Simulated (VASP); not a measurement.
# LiAlH4 (P4/mmm) in VASP: notebook

The runs below take LiAlH4 through relaxation of cell and atoms, with RPBE, PBE.

Program: VASP 6.6.1. These are calculated values, not measurements. Logs are shortened: lines on timing, memory, paths and dates and some standing lists are left out, and cuts for length are marked.

## (1) The structure

The structure is tetragonal, space group P4/mmm (No. 123). The conventional cell has a = 3.322 Å, b = 3.322 Å, c = 5.775 Å, α = 90.00°, β = 90.00°, γ = 90.00°. Around Li (site symmetry 4/mmm) lie 8 H at 2.61 Å. Al (site symmetry 4/mmm) has 6 H at 1.66 to 1.75 Å as nearest neighbours. H (site symmetry 4mm) is surrounded by 1 Al at 1.75 Å. Around H (site symmetry mmm) lie 2 Al at 1.66 Å.

The cell was built by a generator and needn't be a form met in nature.

## (2) Relaxation of cell and atoms, RPBE

File INCAR:

```
SYSTEM = LiAlH4
ALGO     = Normal         ! electronic algorithm
EDIFF    = 0.001          ! SCF threshold, eV
EDIFFG   = -0.005         ! ionic threshold
ENCUT    = 600            ! plane-wave cutoff, eV
GGA      = RP             ! functional
IBRION   = 1              ! ionic algorithm
ISIF     = 3              ! what is computed and relaxed
ISMEAR   = -1             ! smearing method
LASPH    = .TRUE.         ! aspherical terms in the spheres
LCHARG   = .FALSE.        ! write CHGCAR
LREAL    = .FALSE.        ! projectors in reciprocal space
LWAVE    = .FALSE.        ! write WAVECAR
NBANDS   = 9              ! bands
NELM     = 100            ! most SCF steps
NSW      = 40             ! ionic steps
POTIM    = 0.2            ! step
PREC     = Accurate       ! precision mode
SIGMA    = 0.05           ! smearing width, eV
```

File KPOINTS:

```
k-points
0
G
  6 6 4
  0 0 0
```

File POSCAR:

```
LiAlH4
1.0
    3.3223000000      0.0000000000      0.0000000000
    0.0000000000      3.3223000000      0.0000000000
    0.0000000000      0.0000000000      5.7748300000
Li Al H
1 1 4
Direct
    0.5000000000      0.5000000000      0.5000000000
    0.0000000000      0.0000000000      0.0000000000
    0.0000000000      0.0000000000      0.6971800000
    0.5000000000      0.0000000000      0.0000000000
    0.0000000000      0.5000000000      0.0000000000
    0.0000000000      0.0000000000      0.3028200000
```

Potentials or basis: VASP PAW PBE potentials, release 64 (Li_sv, Al, H).

Run with:

```bash
$ cat potpaw_PBE.64/Li_sv/POTCAR potpaw_PBE.64/Al/POTCAR potpaw_PBE.64/H/POTCAR > POTCAR
$ mpirun -np 1 vasp_std > vasp.out
```

OUTCAR:

```text
SYSTEM = LiAlH4
   EDIFF = 0.001
   EDIFFG = -0.005
   ENCUT = 600
   GGA = RP
   IBRION = 1
   ISIF = 3
   ISMEAR = -1
   LASPH = .TRUE.
   LREAL = .FALSE.
   NELM = 100
   NSW = 40
   POTIM = 0.2
   PREC = Accurate

 ion  position               nearest neighbor table
   1  0.500  0.500  0.500-
   2  0.000  0.000  0.000-   4 1.66   5 1.66   5 1.66   4 1.66   3 1.75   6 1.75
   3  0.000  0.000  0.697-   2 1.75
   4  0.500  0.000  0.000-   2 1.66   2 1.66
   5  0.000  0.500  0.000-   2 1.66   2 1.66
   6  0.000  0.000  0.303-   2 1.75

  LATTYP: Found a simple tetragonal cell.
 ALAT       =     3.3223000000
 C/A-ratio  =     1.7382024501

  Lattice vectors:

 A1 = (   3.3223000000,   0.0000000000,   0.0000000000)
 A2 = (   0.0000000000,   3.3223000000,   0.0000000000)
 A3 = (   0.0000000000,   0.0000000000,   5.7748300000)

Analysis of symmetry for initial positions (statically):
=====================================================================
 Subroutine PRICEL returns:
 Original cell was already a primitive cell.

 Routine SETGRP: Setting up the symmetry group for a
 simple tetragonal supercell.

 Subroutine GETGRP returns: Found 16 space group operations
 (whereof 16 operations were pure point group operations)
 out of a pool of 16 trial point group operations.

The static configuration has the point symmetry D_4h.

Analysis of symmetry for dynamics (positions and initial velocities):
=====================================================================
 Subroutine PRICEL returns:
 Original cell was already a primitive cell.

 Routine SETGRP: Setting up the symmetry group for a
 simple tetragonal supercell.

 Subroutine GETGRP returns: Found 16 space group operations
 (whereof 16 operations were pure point group operations)
 out of a pool of 16 trial point group operations.

The dynamic configuration has the point symmetry D_4h.

 Subroutine INISYM returns: Found 16 space group operations
 (whereof 16 operations are pure point group operations),
 and found     1 'primitive' translations

----------------------------------------------------------------------------------------

                                     Primitive cell

[... 126 lines left out ...]
   IVDW    =     0    specifies the selected vdW correction
   LEPSILON=     F    determine dielectric tensor
   LRPA    =     F    only Hartree local field effects (RPA)
 quasi-Newton-method for relaxation of ions
 non-spin polarized calculation
  energy-cutoff  :      600.00
  volume of cell :       63.74
 maximum number of plane-waves:      2152
 NGX is ok and might be reduce to    28
   NGX = 13   NGY = 13   NGZ = 23

--------------------------------------- Ionic step        1  -------------------------------------------

 number of electron      10.0000000 magnetization

 number of electron       9.9999987 magnetization

 Free energy of the ion-electron system (eV)
  ---------------------------------------------------
  ext. energy  EPLUGINS =         0.00000000
  ---------------------------------------------------
  free energy    TOTEN  =       -18.97597397 eV

  energy without entropy =      -18.97597397  energy(sigma->0) =      -18.97597397

------------------------ aborting loop because EDIFF is reached ----------------------------------------

  FORCE on cell =-STRESS in cart. coord.  units (eV):
  Direction    XX          YY          ZZ          XY          YZ          ZX
  --------------------------------------------------------------------------------------
  -------------------------------------------------------------------------------------
  Total        0.3513883      0.3513883      0.3010021      0.0000000      0.0000000      0.0000000
  in kB        8.8324465      8.8324465      7.5659452      0.0000000      0.0000000      0.0000000
  external PRESSURE =       8.4102794 kB  Pullay stress =       0.0000000 kB
[... 101 lines left out ...]
  FREE ENERGIE OF THE ION-ELECTRON SYSTEM (eV)
  ---------------------------------------------------
  free  energy   TOTEN  =       -18.9785126297 eV

  energy  without entropy=      -18.9785126296  energy(sigma->0) =      -18.97851263

[... ionic steps 4 to 33 ...]

--------------------------------------- Ionic step       34  -------------------------------------------

 number of electron       9.9999989 magnetization

------------------------ aborting loop because EDIFF is reached ----------------------------------------
[... 75 lines left out ...]
--------------------------------------- Ionic step       36  -------------------------------------------

 number of electron       9.9999987 magnetization

 Free energy of the ion-electron system (eV)
  ---------------------------------------------------
  ext. energy  EPLUGINS =         0.00000000
  ---------------------------------------------------
  free energy    TOTEN  =       -18.97963062 eV

  energy without entropy =      -18.97963062  energy(sigma->0) =      -18.97963062

 E-fermi :   1.9744     XC(G=0):  -7.4112

 val. band max:        0.9072546842   @ k =   0.5000   0.0000   0.5000
 cond. band min:       2.9889237109   @ k =   0.5000   0.0000   0.5000
 fundamental gap:      2.0816690267
 Fermi energy:         1.9744221389

 k-point     1 :       0.0000    0.0000    0.0000
  band No.  band energies     occupation
      1     -46.9589      2.00000
      2      -7.8225      2.00000
      3      -2.5765      2.00000
      4      -1.9747      2.00000
      5       0.1264      2.00000
      6       6.3725      0.00000
      7       6.6360      0.00000
      8       6.6360      0.00000
      9       8.6760      0.00000
[... 265 lines left out ...]
 k-point    24 :       0.5000    0.0000    0.5000
  band No.  band energies     occupation
      1     -46.9571      2.00000
      2      -5.5007      2.00000
      3      -3.9866      2.00000
      4      -2.9550      2.00000
      5       0.9073      2.00000
      6       2.9889      0.00000
      7       6.3305      0.00000
      8       6.8549      0.00000
      9       8.5106      0.00000

 [... further k-points ...]

------------------------ aborting loop because EDIFF is reached ----------------------------------------

  FORCE on cell =-STRESS in cart. coord.  units (eV):
  Direction    XX          YY          ZZ          XY          YZ          ZX
  --------------------------------------------------------------------------------------
  -------------------------------------------------------------------------------------
  Total        0.0046210      0.0046210      0.0116577      0.0000000     -0.0000000      0.0000000
  in kB        0.1139977      0.1139977      0.2875916      0.0000000     -0.0000000      0.0000000
  external PRESSURE =       0.1718623 kB  Pullay stress =       0.0000000 kB
[... 21 lines left out ...]
  FREE ENERGIE OF THE ION-ELECTRON SYSTEM (eV)
  ---------------------------------------------------
  free  energy   TOTEN  =       -18.9796306242 eV

  energy  without entropy=      -18.9796306241  energy(sigma->0) =      -18.97963062

 reached required accuracy - stopping structural energy minimisation
```

It took 4.2 min on 1 thread of Intel Xeon Platinum 8175M at 2.50GHz (Skylake/Cascade Lake), shared host; peak memory 0.2 GiB.

These settings aren't checked as converged (typed here: IBRION = 1; POTIM = 0.2; EDIFF = 0.001; NBANDS = 9): the numbers below hold their error.

What came out:

```
Free energy                            : -18.9796 eV
Relaxed volume                         : 10.82 Å³/atom
Relaxed cell                           : a = 3.343 Å, b = 3.343 Å, c = 5.813 Å, α = 90.00°, β = 90.00°, γ = 90.00°
Space group after relaxing (to 0.05 Å) : P4/mmm (No. 123)
Energy gained by relaxing              : 0.6 meV/atom
Ionic steps                            : 36
Pressure after relaxing                : 0.0 GPa
Band gap on the k mesh                 : 2.08 eV, direct
```

Caveat: the cutoff is under 1.25 times the usual one of these potentials, so pressure, stress and relaxed cells hold a basis-set (Pulay) error; the PAW data sets were made with another functional, which shifts forces and pressure a little.

## (3) Relaxation of cell and atoms, PBE

File INCAR:

```
PREC = Accurate
ENCUT = 900
EDIFF = 1E-6
ISMEAR = -1
SIGMA = 0.05
LREAL = False
LASPH = True
NELM = 100
ALGO = Normal
ISIF = 3
LWAVE = False
LCHARG = False
GGA = PE
IBRION = 2
NSW = 40
EDIFFG = -0.005
```

File KPOINTS:

```
regular mesh
0
Gamma
  6 6 4
```

POSCAR is that of step 2.

Potentials or basis: VASP PAW PBE potentials, release 64 (Li_sv, Al, H).

Run with:

```bash
$ cat potpaw_PBE.64/Li_sv/POTCAR potpaw_PBE.64/Al/POTCAR potpaw_PBE.64/H/POTCAR > POTCAR
$ mpirun -np 1 vasp_std > vasp.out
```

It took 26 s on 1 thread of Intel Xeon Platinum 8488C (Sapphire Rapids), shared host; peak memory 0.28 GiB.

The run converged. Its results:

```
Free energy                  : -19.1631 eV
Energy gained by relaxing    : 0.0 meV/atom
Ionic steps                  : 2
Pressure after relaxing      : 0.0 GPa
Largest force after relaxing : 0.004 eV/Å
Band gap on the k mesh       : 1.84 eV, direct
```

Forces in eV/Å, atoms in the order of the input:
```
Li   0.000  0.000  0.000
Al   0.000  0.000  0.000
H    0.000  0.000 -0.004
H    0.000  0.000  0.000
H    0.000  0.000  0.000
H    0.000  0.000  0.004
```

Final structure:
```cif
data_structure
_symmetry_space_group_name_H-M 'P 1'
_symmetry_Int_Tables_number 1
_cell_length_a 3.3221
_cell_length_b 3.3221
_cell_length_c 5.7750
_cell_angle_alpha 90.000
_cell_angle_beta 90.000
_cell_angle_gamma 90.000
_cell_volume 63.73
loop_
_atom_site_label
_atom_site_type_symbol
_atom_site_fract_x
_atom_site_fract_y
_atom_site_fract_z
_atom_site_occupancy
Li1 Li 0.50000 0.50000 0.50000 1
Al1 Al 0.00000 0.00000 0.00000 1
H1 H 0.00000 0.00000 0.69713 1
H2 H 0.50000 0.00000 0.00000 1
H3 H 0.00000 0.50000 0.00000 1
H4 H 0.00000 0.00000 0.30287 1
```

Levels at points of the mesh, in eV from the valence-band top:
```tsv
k point	band 1	band 2	band 3	band 4	band 5	band 6	band 7	band 8	band 9
(0.00, 0.00, 0.00)	-47.60	-8.94	-3.62	-3.03	-0.82	5.43	5.63	5.63	7.64
(0.50, 0.00, 0.00)	-47.60	-6.80	-5.09	-2.41	-1.93	3.29	3.30	5.32	7.45
(0.50, 0.50, 0.00)	-47.60	-4.23	-4.23	-3.87	-1.51	3.12	3.41	3.87	3.87
(0.00, 0.00, 0.50)	-47.60	-8.81	-5.11	-0.81	-0.70	4.29	5.88	5.88	7.20
(0.50, 0.00, 0.50)	-47.60	-6.56	-5.06	-4.00	0.00	1.84	5.35	5.77	7.55
(0.50, 0.50, 0.50)	-47.60	-4.20	-4.20	-3.16	-2.78	2.93	2.93	3.37	5.13
```

A k mesh can miss the band edges. A hybrid or GW would open this gap; PBE tends to underestimate it.

## (4) Relaxation of cell and atoms, PBE

INCAR is that of step 3.

KPOINTS is that of step 3.

POSCAR is that of step 3.

Potentials or basis: VASP PAW PBE potentials, release 64 (Li, Al, H).

Run with:

```bash
$ cat potpaw_PBE.64/Li/POTCAR potpaw_PBE.64/Al/POTCAR potpaw_PBE.64/H/POTCAR > POTCAR
$ mpirun -np 1 vasp_std > vasp.out
```

OUTCAR:

```text
PREC = Accurate
   ENCUT = 900
   EDIFF = 1E-6
   ISMEAR = -1
   LREAL = False
   LASPH = True
   NELM = 100
   ISIF = 3
   GGA = PE
   IBRION = 2
   NSW = 40
   EDIFFG = -0.005

 ion  position               nearest neighbor table
   1  0.500  0.500  0.500-
   2  0.000  0.000  0.000-   4 1.66   5 1.66   5 1.66   4 1.66   3 1.75   6 1.75
   3  0.000  0.000  0.697-   2 1.75
   4  0.500  0.000  0.000-   2 1.66   2 1.66
   5  0.000  0.500  0.000-   2 1.66   2 1.66
   6  0.000  0.000  0.303-   2 1.75

  LATTYP: Found a simple tetragonal cell.
 ALAT       =     3.3223000000
 C/A-ratio  =     1.7382024501

  Lattice vectors:

 A1 = (   3.3223000000,   0.0000000000,   0.0000000000)
 A2 = (   0.0000000000,   3.3223000000,   0.0000000000)
 A3 = (   0.0000000000,   0.0000000000,   5.7748300000)

Analysis of symmetry for initial positions (statically):
=====================================================================
 Subroutine PRICEL returns:
 Original cell was already a primitive cell.

 Routine SETGRP: Setting up the symmetry group for a
 simple tetragonal supercell.

 Subroutine GETGRP returns: Found 16 space group operations
 (whereof 16 operations were pure point group operations)
 out of a pool of 16 trial point group operations.

The static configuration has the point symmetry D_4h.

Analysis of symmetry for dynamics (positions and initial velocities):
=====================================================================
 Subroutine PRICEL returns:
 Original cell was already a primitive cell.

 Routine SETGRP: Setting up the symmetry group for a
 simple tetragonal supercell.

 Subroutine GETGRP returns: Found 16 space group operations
 (whereof 16 operations were pure point group operations)
[... 191 lines left out ...]

  FREE ENERGIE OF THE ION-ELECTRON SYSTEM (eV)
  ---------------------------------------------------
  free  energy   TOTEN  =       -19.1579813562 eV

  energy  without entropy=      -19.1579813556  energy(sigma->0) =      -19.15798136

--------------------------------------- Ionic step        2  -------------------------------------------

 number of electron       8.0000001 magnetization

 Free energy of the ion-electron system (eV)
  ---------------------------------------------------
  ext. energy  EPLUGINS =         0.00000000
  ---------------------------------------------------
  free energy    TOTEN  =       -19.15798433 eV

  energy without entropy =      -19.15798433  energy(sigma->0) =      -19.15798433

 E-fermi :   1.8183     XC(G=0):  -7.5700

 val. band max:        0.9051557726   @ k =   0.5000   0.0000   0.5000
 cond. band min:       2.7425709570   @ k =   0.5000   0.0000   0.5000
 fundamental gap:      1.8374151844
 Fermi energy:         1.8182964832

 k-point     1 :       0.0000    0.0000    0.0000
  band No.  band energies     occupation
      1      -8.0390      2.00000
      2      -2.7148      2.00000
      3      -2.1218      2.00000
      4       0.0885      2.00000
      5       6.3308      0.00000
      6       6.5325      0.00000
      7       6.5325      0.00000
      8       8.5441      0.00000
[... 243 lines left out ...]
 k-point    24 :       0.5000    0.0000    0.5000
  band No.  band energies     occupation
      1      -5.6525      2.00000
      2      -4.1584      2.00000
      3      -3.0892      2.00000
      4       0.9052      2.00000
      5       2.7426      0.00000
      6       6.2504      0.00000
      7       6.6720      0.00000
      8       8.4562      0.00000

 [... further k-points ...]

------------------------ aborting loop because EDIFF is reached ----------------------------------------

  FORCE on cell =-STRESS in cart. coord.  units (eV):
  Direction    XX          YY          ZZ          XY          YZ          ZX
  --------------------------------------------------------------------------------------
  -------------------------------------------------------------------------------------
  Total       -0.0065135     -0.0065135     -0.0004966      0.0000000      0.0000000      0.0000000
  in kB       -0.1637328     -0.1637328     -0.0124831      0.0000000      0.0000000      0.0000000
  external PRESSURE =      -0.1133162 kB  Pullay stress =       0.0000000 kB

 VOLUME and BASIS-vectors are now :
 -----------------------------------------------------------------------------
  energy-cutoff  :      900.00
  volume of cell :       63.74
      direct lattice vectors                 reciprocal lattice vectors
     3.322119428  0.000000000  0.000000000     0.301012658  0.000000000  0.000000000
     0.000000000  3.322119428 -0.000000000     0.000000000  0.301012658 -0.000000000
     0.000000000  0.000000000  5.775050962     0.000000000  0.000000000  0.173158645

 POSITION                                       TOTAL-FORCE (eV/Angst)
 -----------------------------------------------------------------------------------
      1.66106      1.66106      2.88753         0.000000      0.000000      0.000000
      0.00000      0.00000      0.00000         0.000000      0.000000      0.000000
      0.00000      3.32212      4.02599         0.000000     -0.000000     -0.003414
      1.66106      0.00000      0.00000         0.000000      0.000000      0.000000
      0.00000      1.66106     -0.00000         0.000000      0.000000      0.000000
      3.32212      0.00000      1.74906        -0.000000      0.000000      0.003414
 -----------------------------------------------------------------------------------
    total drift:                                0.000000      0.000000     -0.000000

  FREE ENERGIE OF THE ION-ELECTRON SYSTEM (eV)
  ---------------------------------------------------
  free  energy   TOTEN  =       -19.1579843284 eV

  energy  without entropy=      -19.1579843278  energy(sigma->0) =      -19.15798433

 reached required accuracy - stopping structural energy minimisation
```

CONTCAR:

```text
LiAlH4
   1.00000000000000
     3.3221194281996378    0.0000000000000000    0.0000000000000000
     0.0000000000000000    3.3221194281996378   -0.0000000000000000
     0.0000000000000000    0.0000000000000000    5.7750509622979802
  Li              Al              H
     1     1     4
Direct
     0.5000000000000000    0.5000000000000000    0.5000000000000000
     0.0000000000000000    0.0000000000000000    0.0000000000000000
     0.0000000000000000    1.0000000000000000    0.6971352170303243
     0.5000000000000000    0.0000000000000000    0.0000000000000000
     0.0000000000000000    0.5000000000000000    0.0000000000000000
     1.0000000000000000    0.0000000000000000    0.3028647829696757

  0.00000000E+00  0.00000000E+00  0.00000000E+00
  0.00000000E+00  0.00000000E+00  0.00000000E+00
  0.00000000E+00  0.00000000E+00  0.00000000E+00
  0.00000000E+00  0.00000000E+00  0.00000000E+00
  0.00000000E+00  0.00000000E+00  0.00000000E+00
  0.00000000E+00  0.00000000E+00  0.00000000E+00
```

Wall time 24 s (1 thread of Intel Xeon Platinum 8488C (Sapphire Rapids), shared host); peak memory 0.28 GiB.

Results:

```
Free energy                  : -19.1580 eV
Energy gained by relaxing    : 0.0 meV/atom
Ionic steps                  : 2
Pressure after relaxing      : 0.0 GPa
Largest force after relaxing : 0.003 eV/Å
Band gap on the k mesh       : 1.84 eV, direct
```

Forces in eV/Å, atoms in the order of the input:
```
Li   0.000  0.000  0.000
Al   0.000  0.000  0.000
H    0.000  0.000 -0.003
H    0.000  0.000  0.000
H    0.000  0.000  0.000
H    0.000  0.000  0.003
```

Final structure:
```
Li Al H
1.0
     3.32212    0.00000    0.00000
     0.00000    3.32212    0.00000
     0.00000    0.00000    5.77505
Li Al H
1 1 4
Cartesian
  1.6611 1.6611 2.8875
  0.0000 0.0000 0.0000
  0.0000 3.3221 4.0260
  1.6611 0.0000 0.0000
  0.0000 1.6611 0.0000
  3.3221 0.0000 1.7491
```

A k mesh can miss the band edges.

(Part 1 of 2 ends here.)
